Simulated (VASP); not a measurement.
Calculation: PBE GGA, VASP's PBE PAW potentials (set 64) (plane waves; VASP).

Input for VASP

### POSCAR
```
Hf3N4
1.0
 -3.4166430000   3.4166430000   3.4166430000
  3.4166430000  -3.4166430000   3.4166430000
  3.4166430000   3.4166430000  -3.4166430000
Hf N
6 8
direct
  0.8750000000   0.2500000000   0.1250000000
  0.7500000000   0.3750000000   0.6250000000
  0.6250000000   0.7500000000   0.3750000000
  0.2500000000   0.1250000000   0.8750000000
  0.1250000000   0.8750000000   0.2500000000
  0.3750000000   0.6250000000   0.7500000000
  0.5000000000   0.0000000000   0.6336600000
  0.0000000000   0.1336600000   0.5000000000
  0.8663400000   0.8663400000   0.8663400000
  0.1336600000   0.5000000000   0.0000000000
  0.0000000000   0.6336600000   0.5000000000
  0.5000000000   0.0000000000   0.1336600000
  0.6336600000   0.5000000000   0.0000000000
  0.3663400000   0.3663400000   0.3663400000
```

**INCAR**
```
SYSTEM = Hf3N4
LWAVE = .FALSE.
LCHARG = .FALSE.
ISMEAR = 0   # Gaussian
ENCUT = 400   # plane-wave cut-off (eV)
ISIF = 2
NELM = 100   # most electronic steps
ALGO = Normal
EDIFF = 1E-6
GGA = PE
SIGMA = 0.02   # width (eV)
LMAXMIX = 6
PREC = Accurate
LASPH = .TRUE.   # aspherical one-centre terms
LREAL = Auto   # projection in real space or not
```

### KPOINTS
```
Automatic mesh
0
Gamma
2 2 2
0 0 0
```

File KPOINTS_OPT:
```
k-points along high-symmetry lines
10
Line-mode
Reciprocal
  0.000000   0.000000   0.000000 ! GAMMA
  0.500000  -0.500000   0.500000 ! H

  0.500000  -0.500000   0.500000 ! H
  0.000000   0.000000   0.500000 ! N

  0.000000   0.000000   0.500000 ! N
  0.000000   0.000000   0.000000 ! GAMMA

  0.000000   0.000000   0.000000 ! GAMMA
  0.250000   0.250000   0.250000 ! P

  0.250000   0.250000   0.250000 ! P
  0.500000  -0.500000   0.500000 ! H

  0.250000   0.250000   0.250000 ! P
  0.000000   0.000000   0.500000 ! N
```

POTCAR, in this order: Hf_pv N (PBE.64 set). Program: vasp_std.

The resulting files:

File OSZICAR:
```
       N       E                     dE             d eps       ncg     rms          rms(c)
DAV:   1     0.492528413553E+03    0.49253E+03   -0.47943E+04   360   0.136E+03
DAV:   2    -0.139474685102E+03   -0.63200E+03   -0.61276E+03   452   0.368E+02
DAV:   3    -0.174696382212E+03   -0.35222E+02   -0.34995E+02   424   0.755E+01
DAV:   4    -0.175292325011E+03   -0.59594E+00   -0.59440E+00   424   0.106E+01
DAV:   5    -0.175306959670E+03   -0.14635E-01   -0.14624E-01   424   0.134E+00    0.115E+02
DAV:   6    -0.149120176180E+03    0.26187E+02   -0.17457E+02   396   0.382E+01    0.101E+02
DAV:   7    -0.148353536325E+03    0.76664E+00   -0.11076E+01   400   0.132E+01    0.656E+01
DAV:   8    -0.148247996045E+03    0.10554E+00   -0.10089E+00   400   0.481E+00    0.184E+01
DAV:   9    -0.148178848900E+03    0.69147E-01   -0.34079E-01   416   0.212E+00    0.456E+00
DAV:  10    -0.148177272167E+03    0.15767E-02   -0.13614E-02   424   0.527E-01    0.121E-01
DAV:  11    -0.148177349496E+03   -0.77329E-04   -0.13591E-03   432   0.145E-01    0.252E-01
DAV:  12    -0.148177333098E+03    0.16398E-04   -0.10284E-04   432   0.396E-02    0.495E-02
DAV:  13    -0.148177333527E+03   -0.42912E-06   -0.68846E-06   408   0.119E-02
   1 F= -.14817733E+03 E0= -.14817733E+03  d E =-.256719E-37
       N       E                     dE             ncg
       N       E                     dE             ncg
       N       E                     dE             ncg
       N       E                     dE             ncg
       N       E                     dE             ncg
       N       E                     dE             ncg
       N       E                     dE             ncg
       N       E                     dE             ncg
       N       E                     dE             ncg
       N       E                     dE             ncg
       N       E                     dE             ncg
       N       E                     dE             ncg
       N       E                     dE             ncg
       N       E                     dE             ncg
       N       E                     dE             ncg
       N       E                     dE             ncg
       N       E                     dE             ncg
       N       E                     dE             ncg
       N       E                     dE             ncg
       N       E                     dE             ncg
```

OUTCAR:
```
------------------------ aborting loop because EDIFF is reached ----------------------------------------
  FORCE on cell =-STRESS in cart. coord.  units (eV):
  Direction    XX          YY          ZZ          XY          YZ          ZX
  --------------------------------------------------------------------------------------
  Total      -16.9407245    -16.9407245    -16.9407245     -0.0000000     -0.0000000      0.0000000
  in kB     -170.1311208   -170.1311208   -170.1311208     -0.0000000     -0.0000000      0.0000000
  external PRESSURE =    -170.1311208 kB  Pullay stress =       0.0000000 kB
  volume of cell :      159.54
      direct lattice vectors                 reciprocal lattice vectors
    -3.416643000  3.416643000  3.416643000     0.000000000  0.146342477  0.146342477
     3.416643000 -3.416643000  3.416643000     0.146342477  0.000000000  0.146342477
     3.416643000  3.416643000 -3.416643000     0.146342477  0.146342477  0.000000000
 POSITION                                       TOTAL-FORCE (eV/Angst)
 -----------------------------------------------------------------------------------
     -1.70832      2.56248      3.41664        -0.000000     -0.000000     -0.000000
      0.85416      3.41664      1.70832        -0.000000     -0.000000     -0.000000
      1.70832      0.85416      3.41664        -0.000000     -0.000000     -0.000000
      2.56248      3.41664     -1.70832        -0.000000     -0.000000     -0.000000
      3.41664     -1.70832      2.56248        -0.000000     -0.000000     -0.000000
      3.41664      1.70832      0.85416        -0.000000     -0.000000     -0.000000
      0.45667      3.87331     -0.45667        -0.171540     -0.171540      0.171540
      2.16499      1.25165     -1.25165        -0.171540      0.171540     -0.171540
      2.95997      2.95997      2.95997         0.171540      0.171540      0.171540
      1.25165     -1.25165      2.16499         0.171540     -0.171540     -0.171540
      3.87331     -0.45667      0.45667        -0.171540      0.171540     -0.171540
     -1.25165      2.16499      1.25165        -0.171540     -0.171540      0.171540
     -0.45667      0.45667      3.87331         0.171540     -0.171540     -0.171540
      1.25165      1.25165      1.25165         0.171540      0.171540      0.171540
 -----------------------------------------------------------------------------------
    total drift:                                0.000001      0.000001      0.000002
  FREE ENERGIE OF THE ION-ELECTRON SYSTEM (eV)
  ---------------------------------------------------
  free  energy   TOTEN  =      -148.1773335268 eV

  energy  without entropy=     -148.1773335268  energy(sigma->0) =     -148.17733353
```
(Selected blocks of OUTCAR.)

File OUTCAR:
```
 val. band max:        6.1910570730   @ k =   0.0000   0.0000   0.0000

 cond. band min:       7.2556681740   @ k =   0.0000   0.0000   0.0000


 Fermi energy:         6.3711570900

 k-point     1 :       0.0000    0.0000    0.0000
  band No.  band energies     occupation
      1     -24.6484      2.00000
      2     -24.6484      2.00000
      3     -24.6484      2.00000
      4     -24.5828      2.00000
      5     -24.5634      2.00000
      6     -24.5634      2.00000
      7     -24.5634      2.00000
      8     -24.2811      2.00000
      9     -24.2811      2.00000
     10     -24.2580      2.00000
     11     -24.2580      2.00000
     12     -24.2580      2.00000
     13     -24.1046      2.00000
     14     -24.1046      2.00000
     15     -24.1046      2.00000
     16     -24.0695      2.00000
     17     -24.0695      2.00000
     18     -24.0695      2.00000
     19      -9.4438      2.00000
     20      -7.9008      2.00000
     21      -6.7479      2.00000
     22      -6.7479      2.00000
     23      -6.7479      2.00000
     24      -6.6253      2.00000
     25      -6.6253      2.00000
     26      -6.6253      2.00000
     27       0.1629      2.00000
     28       0.1629      2.00000
     29       0.1629      2.00000
     30       0.2428      2.00000
     31       0.2428      2.00000
     32       1.5786      2.00000
     33       1.5786      2.00000
     34       1.6420      2.00000
     35       3.0004      2.00000
     36       3.0004      2.00000
     37       3.0004      2.00000
     38       3.5361      2.00000
     39       3.5361      2.00000
     40       3.5361      2.00000
     41       3.7459      2.00000
     42       4.6167      2.00000
     43       4.6167      2.00000
     44       4.6167      2.00000
     45       4.8882      2.00000
     46       4.8882      2.00000
     47       4.8882      2.00000
     48       6.1911      2.00000
     49       6.1911      2.00000
     50       6.1911      2.00000
     51       7.2557      0.00000
...
```

At this cut-off the stress carries a Pulay error, which pulls relaxed volumes low.  Unless said otherwise, spin-orbit coupling is left out, though it shifts the bands of the heavy elements here.

The structure comes from a computed database's Hf3N4 entry, a phase known from measurement. The cell was not relaxed at this level. The k-mesh is coarse (spacing up to 0.65 per Å, 2π included), so the numbers may not be converged in it. The run is one of a series of settings (KPOINTS 2×2×2 Γ-centred mesh against the base run), some of them coarse on purpose.
